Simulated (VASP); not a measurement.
Here is the system:

```xyz
5
Lattice="4.0323 0.0000 0.0000 0.0000 4.0323 0.0000 0.0000 0.0000 4.0323" Properties=species:S:1:pos:R:3 pbc="T T T"
Ho     2.0162     2.0162     2.0162
Ru     2.0162     0.0000     0.0000
Ru     0.0000     2.0162     0.0000
Ru     0.0000     0.0000     2.0162
C      0.0000     0.0000     0.0000
```

These are PBEsol GGA, VASP's PBE PAW potentials (set 64) (plane waves; VASP) values and carry that method's errors. Numerical set-up: 400 eV cut-off, 7×7×7 Γ-centred mesh, Gaussian smearing of 0.10 eV, potentials Ho Ru_pv C.

At this cut-off the stress carries a Pulay error, which pulls relaxed volumes low. Energy and stress use the plane-wave basis of the starting cell. The run has a spin-polarised start, in a one-formula cell that allows only ferromagnetic order among the Ho atoms. Ho's 4f electrons are in the valence without a Hubbard U, which plain GGAs describe poorly.

Task: The ions, cell shape and volume are relaxed. Predict the relaxed structure.

Result: 
```xyz
5
Lattice="4.0861 0.0000 0.0000 0.0000 4.0861 0.0000 0.0000 0.0000 4.0861" Properties=species:S:1:pos:R:3 pbc="T T T"
Ho     2.0431     2.0431     2.0431
Ru     2.0431     0.0000     0.0000
Ru     0.0000     2.0431     0.0000
Ru     0.0000     0.0000     2.0431
C      0.0000     0.0000     0.0000
```
Space group Pm-3m (221), at a tolerance of 0.03 Å. The cell ends with -4.32 μB, on the sites -3.81 -0.14 -0.14 -0.14 0.01 μB.

Task: How do energy and volume change from the first to the last step?

Result: The energy (σ→0) changes by -17.7 meV/atom and the volume by +4.1 %, in 4 ionic steps.

```csv
step,E(σ→0) (eV),max force (eV/Å),pressure (GPa),volume (Å³)
1,-47.3534,0.000,10.84,65.56
2,-47.0736,0.000,-17.82,74.35
3,-47.4420,0.000,-0.40,68.33
4,-47.4421,0.000,0.08,68.22
```

The structure comes from a computed database's HoRu3C entry, with its cell scaled before the run, so the volume change isn't a difference from the database's cell; how it stands against other phases isn't given here. This run relaxes it. Symmetry was kept, so distortions that lower it aren't found. The run is one of a series of settings (EDIFFG = -0.01, IBRION = 2, ISIF = 3, NSW = 50 against the base run), some of them coarse on purpose.
